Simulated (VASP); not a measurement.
Output of a VASP run:

### OSZICAR
```
...
DAV:  15    -0.199520833003E+02   -0.99834E-06   -0.20917E-05  2264   0.278E-02    0.648E-03
DAV:  16    -0.199520836768E+02   -0.37643E-06   -0.30960E-06  1376   0.136E-02
   1 F= -.19952084E+02 E0= -.19951941E+02  d E =-.199521E+02
       N       E                     dE             d eps       ncg     rms          rms(c)
DAV:   1    -0.199536819612E+02   -0.15987E-02   -0.57644E-02  1656   0.312E+00    0.296E-01
DAV:   2    -0.199527914646E+02    0.89050E-03   -0.41561E-03  1688   0.711E-01    0.132E-01
DAV:   3    -0.199524930117E+02    0.29845E-03   -0.17550E-03  2072   0.250E-01    0.734E-02
DAV:   4    -0.199524725269E+02    0.20485E-04   -0.72199E-04  2432   0.196E-01    0.467E-02
DAV:   5    -0.199524644772E+02    0.80497E-05   -0.79330E-05  2024   0.769E-02    0.240E-02
DAV:   6    -0.199524700854E+02   -0.56083E-05   -0.20595E-05  2632   0.279E-02    0.104E-02
DAV:   7    -0.199524714497E+02   -0.13643E-05   -0.19647E-06  1280   0.109E-02    0.270E-03
DAV:   8    -0.199524716688E+02   -0.21905E-06   -0.69347E-07   944   0.536E-03
   2 F= -.19952472E+02 E0= -.19952309E+02  d E =-.387992E-03
       N       E                     dE             d eps       ncg     rms          rms(c)
DAV:   1    -0.199532075802E+02   -0.73613E-03   -0.31328E-02  1656   0.230E+00    0.218E-01
DAV:   2    -0.199527238969E+02    0.48368E-03   -0.22480E-03  1640   0.522E-01    0.970E-02
DAV:   3    -0.199525597447E+02    0.16415E-03   -0.92708E-04  2096   0.186E-01    0.526E-02
DAV:   4    -0.199525532417E+02    0.65030E-05   -0.37951E-04  2400   0.141E-01    0.351E-02
DAV:   5    -0.199525481310E+02    0.51107E-05   -0.47730E-05  2048   0.590E-02    0.177E-02
DAV:   6    -0.199525515682E+02   -0.34372E-05   -0.11107E-05  2544   0.207E-02    0.771E-03
DAV:   7    -0.199525524646E+02   -0.89637E-06   -0.10781E-06  1040   0.843E-03
   3 F= -.19952552E+02 E0= -.19952382E+02  d E =-.468788E-03
       N       E                     dE             d eps       ncg     rms          rms(c)
DAV:   1    -0.199550482138E+02   -0.24966E-02   -0.65802E-02  1640   0.328E+00    0.403E-01
DAV:   2    -0.199554577397E+02   -0.40953E-03   -0.52043E-02  2088   0.192E+00    0.390E-01
DAV:   3    -0.199527540118E+02    0.27037E-02   -0.20090E-02  2152   0.100E+00    0.106E-01
DAV:   4    -0.199525824563E+02    0.17156E-03   -0.10420E-03  2144   0.280E-01    0.351E-02
DAV:   5    -0.199525893994E+02   -0.69431E-05   -0.92208E-05  2040   0.614E-02    0.290E-02
DAV:   6    -0.199525960160E+02   -0.66166E-05   -0.28783E-05  2400   0.441E-02    0.933E-03
DAV:   7    -0.199525961225E+02   -0.10646E-06   -0.92948E-06  2008   0.195E-02
   4 F= -.19952596E+02 E0= -.19952423E+02  d E =-.436579E-04
       N       E                     dE             d eps       ncg     rms          rms(c)
DAV:   1    -0.199530766230E+02   -0.48061E-03   -0.11708E-02  1640   0.139E+00    0.169E-01
DAV:   2    -0.199531319948E+02   -0.55372E-04   -0.89118E-03  2096   0.798E-01    0.164E-01
DAV:   3    -0.199526691580E+02    0.46284E-03   -0.36002E-03  2128   0.422E-01    0.466E-02
DAV:   4    -0.199526357383E+02    0.33420E-04   -0.20745E-04  2168   0.127E-01    0.152E-02
DAV:   5    -0.199526392868E+02   -0.35485E-05   -0.15432E-05  1984   0.258E-02    0.126E-02
DAV:   6    -0.199526426432E+02   -0.33563E-05   -0.52719E-06  2128   0.192E-02    0.379E-03
DAV:   7    -0.199526425319E+02    0.11129E-06   -0.16088E-06   984   0.938E-03
   5 F= -.19952643E+02 E0= -.19952470E+02  d E =-.900673E-04
```

### OUTCAR
```
------------------------ aborting loop because EDIFF is reached ----------------------------------------
  FORCE on cell =-STRESS in cart. coord.  units (eV):
  Direction    XX          YY          ZZ          XY          YZ          ZX
  --------------------------------------------------------------------------------------
  Total        0.0005049      0.0005049      0.0123558      0.0000000      0.0000000      0.0000000
  in kB        0.0130915      0.0130915      0.3203951      0.0000000      0.0000000      0.0000000
  external PRESSURE =       0.1155260 kB  Pullay stress =       0.0000000 kB
  volume of cell :       61.79
      direct lattice vectors                 reciprocal lattice vectors
     1.703612878 -2.950744433  0.000000000     0.293493907 -0.169448765  0.000000000
     1.703612878  2.950744433 -0.000000000     0.293493907  0.169448765 -0.000000000
    -0.000000000  0.000000000  6.145573537     0.000000000  0.000000000  0.162718743
  FREE ENERGIE OF THE ION-ELECTRON SYSTEM (eV)
  ---------------------------------------------------
  free  energy   TOTEN  =       -19.9526425319 eV

  energy  without entropy=      -19.9521250939  energy(sigma->0) =      -19.95247005

 reached required accuracy - stopping structural energy minimisation
```
(Selected blocks of OUTCAR.)

POSCAR:
```
TiS2
1
    1.7091281434    -2.9602971565    -0.0000000000
    1.7091281434     2.9602971565    -0.0000000000
   -0.0000000000     0.0000000000     6.1199729119
Ti S
1 2
Direct
  0.0000000000   0.0000000000   0.0000000000
  0.3333330000   0.6666670000   0.2315888300
  0.6666670000   0.3333330000   0.7684111700
```

Reconstruct the remaining input files.

This is not unique; one that fits is the input of the run itself, PBE GGA, plane waves, VASP's PBE PAW potentials (set 64).

**KPOINTS**
```
Automatic mesh
0
Gamma
9 9 5
0 0 0
```

### INCAR
```
SYSTEM = TiS2
PREC = Accurate
ENCUT = 400
EDIFF = 1E-6
NELM = 100
ALGO = Normal
LREAL = .FALSE.
LASPH = .TRUE.
ISMEAR = 1
SIGMA = 0.1
GGA = PE
LMAXMIX = 4
LWAVE = .FALSE.
LCHARG = .FALSE.
IBRION = 2
ISIF = 3
NSW = 60
EDIFFG = -0.02
```

POTCAR, in this order: Ti_sv S (PBE.64 set). Program: vasp_std.

Without a dispersion term in the relaxation, distances and binding between the weakly bound layers, chains or molecules are unreliable, and so is what depends on them.

The compound is TiS2 in the 1T layered structure. This run relaxes it. Symmetry was kept, so distortions that lower it aren't found. The start is the result of an earlier pass.
